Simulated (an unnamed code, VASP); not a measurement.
# H26C12S3O7: VASP beside the unnamed code

Aim: how closely do two programs agree when they are given the same cell, functional and k mesh? The cell is taken from a series of runs on this material, whose earlier steps may have relaxed, scaled, displaced or heated it; both programs get it as it stands.

Calculated with the unnamed code; plane waves, with VASP 6.6.1 beside it; PBE with D3(BJ).

### Step 1. The structure

The cell holds 192 atoms: 28 O, 12 S, 48 C and 104 H. Its edges and angles: a = 13.149 Å, b = 13.149 Å, c = 13.149 Å, α = 90.0°, β = 90.0°, γ = 90.0°.

### Step 2. The unnamed code: single point, PBE with D3(BJ)

The unnamed code runs on its default PAW (the set named soft_2) files.

With cell and atoms fixed, the geometry can't cause a difference; cores, projectors, grids and the points listed under the comparison can.

input.yaml

```yaml
crystal:
  lattice:
    - [13.14856, 0.0, 0.0]
    - [0.0, 13.14856, 0.0]
    - [0.0, 0.0, 13.14856]
  atoms:
    - { symbol: O, position: [0.38, 0.20059, 0.02797] }
    - { symbol: S, position: [0.41597, 0.15943, 0.93082] }
    - { symbol: O, position: [0.52621, 0.15619, 0.91409] }
    - { symbol: C, position: [0.35484, 0.22324, 0.82388] }
    - { symbol: C, position: [0.28166, 0.14459, 0.77907] }
    - { symbol: C, position: [0.3294, 0.03911, 0.79618] }
    - { symbol: C, position: [0.36184, 0.03498, 0.90749] }
    - { symbol: H, position: [0.31826, 0.29244, 0.85254] }
    - { symbol: H, position: [0.4155, 0.24332, 0.77033] }
    - { symbol: H, position: [0.26878, 0.15994, 0.69817] }
    - { symbol: H, position: [0.20768, 0.14802, 0.81758] }
    - { symbol: H, position: [0.27576, 0.97776, 0.77885] }
    - { symbol: H, position: [0.39582, 0.02879, 0.74658] }
    - { symbol: H, position: [0.42016, 0.97756, 0.92435] }
    - { symbol: H, position: [0.29628, 0.02776, 0.95872] }
    - { symbol: O, position: [0.54391, 0.70784, 0.06937] }
    - { symbol: S, position: [0.61576, 0.68953, 0.15264] }
    - { symbol: O, position: [0.59211, 0.73558, 0.25168] }
    - { symbol: C, position: [0.74369, 0.72313, 0.11373] }
    - { symbol: C, position: [0.78862, 0.62323, 0.07555] }
    - { symbol: C, position: [0.7525, 0.53964, 0.14915] }
    - { symbol: C, position: [0.63802, 0.55329, 0.16454] }
    - { symbol: H, position: [0.73761, 0.78468, 0.0579] }
    - { symbol: H, position: [0.78196, 0.75145, 0.18231] }
    - { symbol: H, position: [0.87186, 0.62752, 0.07386] }
    - { symbol: H, position: [0.7629, 0.6067, 0.99777] }
    - { symbol: H, position: [0.7682, 0.46392, 0.11829] }
    - { symbol: H, position: [0.79258, 0.54703, 0.22196] }
    - { symbol: H, position: [0.60998, 0.52921, 0.23926] }
    - { symbol: H, position: [0.59315, 0.518, 0.1037] }
[... 156 atom lines left out ...]
    - { symbol: O, position: [0.11061, 0.88778, 0.70046] }
    - { symbol: H, position: [0.15902, 0.91272, 0.64883] }
    - { symbol: H, position: [0.10552, 0.94189, 0.75107] }
    - { symbol: O, position: [0.57471, 0.58948, 0.41864] }
    - { symbol: H, position: [0.59224, 0.62398, 0.48227] }
    - { symbol: H, position: [0.5752, 0.64439, 0.36847] }
kpoints:
  mp_grid: { grid: [1, 1, 1] }
hamiltonian:
  xc: pbe
  dispersion: d3bj
scf:
  occupations: { method: fixed }
output:
  forces: true
  stress: true
  populations: true
  dos:
    method: { smearing: { sigma: 0.08 } }
    de: 0.1
    projected: { site_lists: { C: [C], H: [H], O: [O], S: [S] } }
  eigenvalues: true
  write_density: true
  write_potential: true
  volumetric_format: npy
```

Command:

```bash
> dft run input.yaml --threads 4 --pin off --max-ram 8192MiB --backend cpu --events-out ev --progress --plain --runs-dir out
```

Numbers of over 12 decimals in the logs are rounded to 6 here.

Log:

```text
Engine: dft, x86_64-unknown-linux-gnu
Pseudopotentials: kind: paw
Pseudopotential: O, paw, valence charge 6, recommended cutoff 420 eV (normal), O.paw
Pseudopotential: S, paw, valence charge 6, recommended cutoff 420 eV (normal), S.paw
Pseudopotential: C, paw, valence charge 4, recommended cutoff 420 eV (normal), C.paw
Pseudopotential: H, paw, valence charge 1, recommended cutoff 420 eV (normal), H.paw
Functional definition: PBE
  parameter kappa = 0.804
  parameter beta = 0.066725
  exchange = pbe_x(kappa = kappa, mu = beta*pi^2/3)
  correlation = pbe_c(beta = beta)
Crystal: 192 atoms, lattice volume = 2273.184 Å³
Basis set: ecut = 420 eV, 44299 PW (Γ), exchange–correlation on 180×180×180 points (8 copies of the dense FFT grid, shifted against one another)
Bands: 460, of which v1, the nominal top of the filled ones, is band 268 counted from 1 (267 counted from 0)
Symmetry: 1 space group operations
Space group: P1 (ITA 1), of the structure as read, at distance tolerance 1.3e-4 Å
k-points: 1
Non-local potential: O, projectors of the file, l = 0: 2, l = 1: 2, l = 2: 1
Non-local potential: S, projectors of the file, l = 0: 2, l = 1: 2, l = 2: 2
Non-local potential: C, projectors of the file, l = 0: 2, l = 1: 2, l = 2: 1
Non-local potential: H, projectors of the file, l = 0: 2, l = 1: 1
PAW form: soft (Blöchl's): semilocal exchange-correlation on the pseudo side does not see the compensation charge
PAW one-centre angular grid: O, 110 points (default); XC on 64 Gauss nodes
PAW one-centre angular grid: S, 110 points (default); XC on 64 Gauss nodes
PAW one-centre angular grid: C, 110 points (default); XC on 64 Gauss nodes
PAW one-centre angular grid: H, 110 points (default); XC on 64 Gauss nodes
Initial density: superposition of atomic densities (neutral atoms: chi_scale 0, normalization atom), corrected by the library's trained network
Initial wavefunctions: pseudopotential atomic-orbital guess
Functional: x = pbe(κ = 0.804, μ = 0.219515), c = pbe(β = 0.066725)
SCF iter   1: F=—  HF=-40422.509813 eV  |F-HF|=—  |Δ(HF+E_count)|=         —  Δρ=6.17e-3  dr2=1.00e0  ethr=1.77e-3  ⟨swp⟩=5.0  Hψ=1733  notcnv=0  defer=186
preconditioner: auto → Resta (q_TF=auto, 2.144 Å⁻¹)  ε∞=2.4  [insulator: Δε(μ)=5.498 eV  Ē_g=15.002 eV  n_scr=388 (ndim 8)  ℏωp=17.6 eV  f_vac=0.286  ε∞_Penn≈2.4]
SCF iter   2: F=—  HF=-40422.256567 eV  |F-HF|=—  |Δ(HF+E_count)|=   2.53e-1  Δρ=3.48e-3  dr2=1.90e-1  ethr=1.87e-4  ⟨swp⟩=2.0  Hψ=786  notcnv=0  defer=189
SCF iter   3: F=—  HF=-40422.243944 eV  |F-HF|=—  |Δ(HF+E_count)|=   1.26e-2  Δρ=1.32e-3  dr2=4.76e-2  ethr=3.54e-5  ⟨swp⟩=2.0  Hψ=543  notcnv=0  defer=190
SCF iter   4: F=—  HF=-40422.246481 eV  |F-HF|=—  |Δ(HF+E_count)|=   2.54e-3  Δρ=6.28e-4  dr2=1.15e-2  ethr=8.87e-6  ⟨swp⟩=4.0  Hψ=547  notcnv=0  defer=190
SCF iter   5: F=—  HF=-40422.245434 eV  |F-HF|=—  |Δ(HF+E_count)|=   1.05e-3  Δρ=1.91e-4  dr2=1.28e-3  ethr=2.14e-6  ⟨swp⟩=3.0  Hψ=530  notcnv=0  defer=190
SCF iter   6: F=—  HF=-40422.245153 eV  |F-HF|=—  |Δ(HF+E_count)|=   2.80e-4  Δρ=1.15e-4  dr2=3.15e-4  ethr=2.38e-7  ⟨swp⟩=2.0  Hψ=544  notcnv=0  defer=190
SCF iter   7: F=—  HF=-40422.245044 eV  |F-HF|=—  |Δ(HF+E_count)|=   1.09e-4  Δρ=2.55e-5  dr2=1.67e-5  ethr=5.88e-8  ⟨swp⟩=2.0  Hψ=541  notcnv=0  defer=190
SCF iter   8: F=—  HF=-40422.245098 eV  |F-HF|=—  |Δ(HF+E_count)|=   5.35e-5  Δρ=1.00e-5  dr2=2.81e-6  ethr=3.11e-9  ⟨swp⟩=2.0  Hψ=724  notcnv=0  defer=190
SCF iter   9: F=—  HF=-40422.245097 eV  |F-HF|=—  |Δ(HF+E_count)|=   9.78e-7  Δρ=4.57e-6  dr2=4.65e-7  ethr=5.24e-10  ⟨swp⟩=2.0  Hψ=543  notcnv=0  defer=190
SCF iter  10: F=—  HF=-40422.245097 eV  |F-HF|=—  |Δ(HF+E_count)|=   5.89e-8  Δρ=2.63e-6  dr2=1.44e-7  ethr=1.87e-11  ⟨swp⟩=24.0  Hψ=4756  notcnv=0
SCF iter  11: F=-40422.245097 eV  HF=-40422.245097 eV  |F-HF|=1.06e-8  |Δ(HF+E_count)|=   1.53e-8  Δρ=9.31e-7  dr2=1.88e-8  ethr=1.87e-11  ⟨swp⟩=10.0  Hψ=2616  notcnv=0
SCF 1 converged in 11 iterations: F = -40422.245097 eV  dr2 = 1.88e-8
  greatest PAW one-centre occupation: 0.879 electrons in one spin orbital (limit 2), on the O atom at site 32 (counted from 0), in its partial waves of l = 0
[...]
--- Löwdin populations: 192 sites ---
  site symbol       q [e]
     0      O      6.7537
     1      S      3.9541
     2      O      6.7623
     3      C      4.4539
     4      C      4.2654
     5      C      4.2586
     6      C      4.4640
     7      H      0.7772
     8      H      0.7806
     9      H      0.7947
    10      H      0.8015
    11      H      0.7971
    12      H      0.8170
    13      H      0.7709
    14      H      0.7769
    15      O      6.7413
    16      S      3.9556
    17      O      6.7472
    18      C      4.4537
    19      C      4.2700
    20      C      4.2645
    21      C      4.4573
    22      H      0.7781
    23      H      0.7711
[...]
184      H      0.6030
   185      H      0.6112
   186      O      6.7421
   187      H      0.6187
   188      H      0.6142
   189      O      6.7404
   190      H      0.6082
   191      H      0.6163
  spilling = 0.018067 (of n_electrons = 536.000000)
```

It took 23 s on 4 threads of Intel Xeon 6975P-C (Granite Rapids), shared host; peak memory 3.1 GiB.

### Step 3. VASP: single point, PBE with D3(BJ)

The same cell, functional and mesh now go to VASP, with its own data sets.

Lines of VASP's logs that name or quote its potential files are left out.

INCAR

```
SYSTEM = H26C12S3O7
PREC = Accurate
ENCUT = 600
EDIFF = 1E-06
NELM = 120
ISMEAR = 0
SIGMA = 0.01
LREAL = Auto
ALGO = Normal
GGA = PE
IVDW = 12
NBANDS = 402
LORBIT = 11
LWAVE = .FALSE.
LCHARG = .FALSE.
ISIF = 2
LASPH = .TRUE.
GGA_COMPAT = .FALSE.
EFERMI = MIDGAP
```

POSCAR

```
H26C12S3O7
1.0
   13.1485600000      0.0000000000      0.0000000000
    0.0000000000     13.1485600000      0.0000000000
    0.0000000000      0.0000000000     13.1485600000
O S C H
28 12 48 104
Direct
    0.3800000000      0.2005900000      0.0279700000
    0.5262100000      0.1561900000      0.9140900000
    0.5439100000      0.7078400000      0.0693700000
    0.5921100000      0.7355800000      0.2516800000
    0.6338800000      0.7113300000      0.5964800000
    0.7907700000      0.8109000000      0.5533300000
    0.2596200000      0.5792300000      0.5382700000
    0.3566300000      0.7384600000      0.5769700000
    0.3946400000      0.3147100000      0.5916700000
    0.4885200000      0.2199500000      0.4552800000
    0.9038900000      0.4060200000      0.3526800000
    0.9848000000      0.5760200000      0.3231800000
    0.9398000000      0.1100700000      0.9792000000
    0.0743400000      0.0278900000      0.8722000000
    0.2525100000      0.9317100000      0.3420200000
    0.1605000000      0.8766300000      0.1847000000
    0.7019300000      0.9676400000      0.0175000000
    0.7739600000      0.9863800000      0.1919900000
    0.2211000000      0.4838100000      0.0727900000
    0.1634300000      0.4479600000      0.8942200000
    0.8587700000      0.1082400000      0.5816100000
    0.0294200000      0.1872100000      0.5471500000
    0.7310300000      0.3668400000      0.9659300000
    0.8267600000      0.4744600000      0.8406400000
    0.2655100000      0.9306400000      0.5588600000
    0.5484000000      0.8604300000      0.9087900000
    0.1106100000      0.8877800000      0.7004600000
    0.5747100000      0.5894800000      0.4186400000
    0.4159700000      0.1594300000      0.9308200000
    0.6157600000      0.6895300000      0.1526400000
[... 156 atom lines left out ...]
    0.5423600000      0.8043800000      0.9573000000
    0.5986500000      0.9049800000      0.9410500000
    0.1590200000      0.9127200000      0.6488300000
    0.1055200000      0.9418900000      0.7510700000
    0.5922400000      0.6239800000      0.4822700000
    0.5752000000      0.6443900000      0.3684700000
```

KPOINTS

```
Automatic mesh
0
Gamma
1 1 1
0 0 0
```

Potentials, in the order of the species: O, S, C and H (PBE family, release 64).

Command:

```bash
> export OMP_NUM_THREADS=3
> mpirun -np 1 vasp_gam
```

Log:

```text
[banner, memory and clock lines left out]
running    1 mpi-ranks, on    1 nodes
[...]
Offloading initialized ...    1 GPUs detected
[...]
LDA part: xc-table for (Slater+PW92), standard interpolation
 POSCAR, INCAR and KPOINTS ok, starting setup
[...]
entering main loop
       N       E                     dE             d eps       ncg     rms          rms(c)
DAV:   1     0.451374276962E+04    0.45137E+04   -0.29572E+05   812   0.137E+03
DAV:   2    -0.617864307143E+03   -0.51316E+04   -0.48867E+04  1022   0.300E+02
DAV:   3    -0.115779802410E+04   -0.53993E+03   -0.53549E+03  1008   0.101E+02
DAV:   4    -0.117130803116E+04   -0.13510E+02   -0.13444E+02  1024   0.177E+01
[...]
DAV:  18    -0.105652763973E+04    0.80393E-05   -0.28861E-05  1008   0.112E-02    0.902E-03
DAV:  19    -0.105652763562E+04    0.41098E-05   -0.42942E-06   952   0.732E-03    0.470E-03
DAV:  20    -0.105652763483E+04    0.78756E-06   -0.39489E-06   984   0.417E-03
   1 F= -.10667928E+04 E0= -.10667928E+04  d E =0.000000E+00
```

OUTCAR, selected parts (step 3):

```text
  FREE ENERGIE OF THE ION-ELECTRON SYSTEM (eV)
  ---------------------------------------------------
  free  energy   TOTEN  =     -1066.7927965414 eV

  energy  without entropy=    -1066.7927965414  energy(sigma->0) =    -1066.79279654
```

The run ends at a pressure of -0.82 GPa, with forces up to 0.23 eV/Å.

### Step 4. Side by side

Known differences besides the potentials themselves: fixed occupations in the unnamed code, narrow Gaussian smearing in VASP; the cutoff is 420 eV in the unnamed code and 600 eV in VASP (PREC = Accurate, projectors in real space). Total energies have different zeros and are not compared.

The two programs side by side:

| quantity | unnamed code | VASP | difference |
| --- | --- | --- | --- |
| pressure (GPa) | -0.48 | -0.82 | +0.34 |
| gap on the k mesh (eV) | 5.456 | 5.447 | +0.009 |

Forces on 8 of the 192 atoms, those with the largest forces and the largest differences (eV/Å; atoms numbered as in POSCAR):

| atom | unnamed code x, y, z | VASP x, y, z |
| --- | --- | --- |
| O2 | -0.011, 0.004, 0.005 | -0.215, 0.014, 0.040 |
| O3 | -0.004, -0.001, 0.013 | 0.133, -0.025, 0.172 |
| O6 | -0.009, 0.000, 0.000 | -0.218, -0.010, 0.038 |
| O10 | -0.008, 0.000, -0.009 | -0.178, 0.112, 0.055 |
| O13 | 0.005, 0.011, -0.007 | 0.080, -0.164, -0.121 |
| O16 | -0.002, -0.010, 0.006 | 0.124, -0.056, 0.175 |
| O18 | 0.001, -0.009, 0.009 | -0.138, 0.054, -0.143 |
| O24 | -0.015, -0.009, 0.002 | -0.147, -0.166, 0.046 |

The forces differ by 53 meV/Å r.m.s., where the r.m.s. force is 0.007 eV/Å in the unnamed code and 0.053 eV/Å in VASP: the atoms lie near their places of rest in the unnamed code, so a percentage would say little (all taken over all components). A gap on the mesh is an upper bound, since the band edges may lie between its points.

### Step 5. Summary of results

```
r.m.s. force difference (single point, PBE with D3(BJ)) : 53 meV/Å
```

In words: The r.m.s. force difference is 53 meV/Å (single point, PBE with D3(BJ)), beyond the 12 meV/Å picked in this series as the mark of a large difference. What causes the difference of the single point, PBE with D3(BJ) pair stays open here. How closely two codes agree says nothing of how well the functional describes the real material.

[Lines on the potential files, build, host, timing and source positions are cut from VASP's logs without a mark.]

[Logs are printed without paths, hosts, clocks, repeated set-up lines and the standing remarks that a program may print on its own settings, such as how far it seeks lower states.]

[Hosts, paths, dates, database ids (printed as entryN), source tags and the programs' standing remarks are cut or masked in the printed files.]

[VASP runs that did not converge can be left out without a line of their own.]
